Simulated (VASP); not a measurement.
Method: LDA (Ceperley-Alder, Perdew-Zunger), VASP's LDA PAW potentials (set 64) (plane waves; VASP).

A VASP calculation is set up with these files.

**KPOINTS**
```
Regular mesh
0
G
 5 5 1
0 0 0
```

POSCAR:
```
Nb
1
    3.3176300000     0.0000000000     0.0000000000
    0.0000000000     3.3176300000     0.0000000000
    0.0000000000     0.0000000000    16.9764000000
Nb
4
Direct
 -0.0095680000   0.0136480000   0.4497310000
  0.4953810000   0.4834030000   0.3553750000
  0.0168550000  -0.0124470000   0.6461810000
  0.4973310000   0.5153960000   0.5487120000
```

### INCAR
```
SYSTEM = Nb
PREC = Accurate
ENCUT = 300
EDIFF = 1E-6
NELM = 100
ALGO = Normal
LREAL = .FALSE.
LASPH = .TRUE.
ISMEAR = 0
SIGMA = 0.3
LMAXMIX = 4
LWAVE = .FALSE.
LCHARG = .FALSE.
ISIF = 2
LDIPOL = .TRUE.
IDIPOL = 3
DIPOL = 0.5 0.5 0.5
```

POTCAR, in this order: Nb_sv (LDA.64 set). Program: vasp_std.

What VASP printed:

OSZICAR:
```
       N       E                     dE             d eps       ncg     rms          rms(c)
DAV:   1     0.397846693317E+03    0.39785E+03   -0.24486E+04  1142   0.106E+03
DAV:   2    -0.223166238557E+01   -0.40008E+03   -0.39316E+03  1092   0.479E+02
DAV:   3    -0.423890290456E+02   -0.40157E+02   -0.39777E+02  1373   0.936E+01
DAV:   4    -0.457443819023E+02   -0.33554E+01   -0.33329E+01  1348   0.300E+01
DAV:   5    -0.461204635394E+02   -0.37608E+00   -0.37466E+00  1348   0.872E+00    0.148E+01
DAV:   6    -0.476683551316E+02   -0.15479E+01   -0.98353E+01  1244   0.443E+01    0.147E+01
DAV:   7    -0.436719594784E+02    0.39964E+01   -0.10128E+02  1196   0.336E+01    0.796E+00
DAV:   8    -0.436241116742E+02    0.47848E-01   -0.49529E+01  1292   0.244E+01    0.717E+00
DAV:   9    -0.408820407928E+02    0.27421E+01   -0.13535E+01  1244   0.135E+01    0.328E+00
DAV:  10    -0.407219001686E+02    0.16014E+00   -0.13513E+00  1228   0.646E+00    0.201E+00
DAV:  11    -0.406746596789E+02    0.47240E-01   -0.33337E-01  1244   0.317E+00    0.110E+00
DAV:  12    -0.406705338786E+02    0.41258E-02   -0.93332E-02  1252   0.237E+00    0.404E-01
DAV:  13    -0.406661561783E+02    0.43777E-02   -0.32292E-02  1244   0.133E+00    0.113E-01
DAV:  14    -0.406662486171E+02   -0.92439E-04   -0.27916E-03  1452   0.368E-01    0.833E-02
DAV:  15    -0.406662159251E+02    0.32692E-04   -0.49411E-04  1220   0.142E-01    0.503E-02
DAV:  16    -0.406662517417E+02   -0.35817E-04   -0.69973E-04  1332   0.127E-01    0.277E-02
DAV:  17    -0.406663795798E+02   -0.12784E-03   -0.19344E-04  1148   0.705E-02    0.230E-02
DAV:  18    -0.406666797152E+02   -0.30014E-03   -0.24142E-04  1062   0.715E-02    0.129E-02
DAV:  19    -0.406667848962E+02   -0.10518E-03   -0.78355E-05  1156   0.436E-02    0.798E-03
DAV:  20    -0.406669239384E+02   -0.13904E-03   -0.32231E-05   826   0.266E-02    0.442E-03
DAV:  21    -0.406669830354E+02   -0.59097E-04   -0.11170E-05   789   0.154E-02    0.273E-03
DAV:  22    -0.406669986789E+02   -0.15644E-04   -0.32001E-06   751   0.741E-03    0.151E-03
DAV:  23    -0.406670015439E+02   -0.28650E-05   -0.86690E-07   692   0.500E-03    0.110E-03
DAV:  24    -0.406670019609E+02   -0.41702E-06   -0.25002E-07   670   0.360E-03
   1 F= -.40667002E+02 E0= -.40509205E+02  d E =-.315594E+00
```

**OUTCAR**
```
------------------------ aborting loop because EDIFF is reached ----------------------------------------
  FORCE on cell =-STRESS in cart. coord.  units (eV):
  Direction    XX          YY          ZZ          XY          YZ          ZX
  --------------------------------------------------------------------------------------
  Total      -10.2621287    -10.2567328     -6.5351072      0.0183065     -0.0823188     -0.0403899
  in kB      -87.9926795    -87.9464115    -56.0353128      0.1569690     -0.7058426     -0.3463238
  external PRESSURE =     -77.3248013 kB  Pullay stress =       0.0000000 kB
  volume of cell :      186.85
      direct lattice vectors                 reciprocal lattice vectors
     3.317630000  0.000000000  0.000000000     0.301419990  0.000000000  0.000000000
     0.000000000  3.317630000  0.000000000     0.000000000  0.301419990  0.000000000
     0.000000000  0.000000000 16.976400000     0.000000000  0.000000000  0.058905304
 POSITION                                       TOTAL-FORCE (eV/Angst)
 -----------------------------------------------------------------------------------
      3.28589      0.04528      7.63481         0.085243     -0.066664      0.007786
      1.64349      1.60375      6.03299        -0.035100      0.077534      1.104447
      0.05592      3.27634     10.96983        -0.007324      0.037593     -1.292810
      1.64996      1.70989      9.31515        -0.042819     -0.048463      0.180578
 -----------------------------------------------------------------------------------
    total drift:                               -0.001314      0.000157     -0.000469
  FREE ENERGIE OF THE ION-ELECTRON SYSTEM (eV)
  ---------------------------------------------------
  free  energy   TOTEN  =       -40.6670019609 eV

  energy  without entropy=      -40.3514081690  energy(sigma->0) =      -40.50920506
```
(Selected blocks of OUTCAR.)

At this cut-off the stress carries a Pulay error, which pulls relaxed volumes low. The cell holds a wide vacuum, so values per volume refer to the whole cell.

The cell is a four-layer (001) slab of bcc niobium with vacuum, its atoms slightly displaced from their ideal sites and not relaxed.
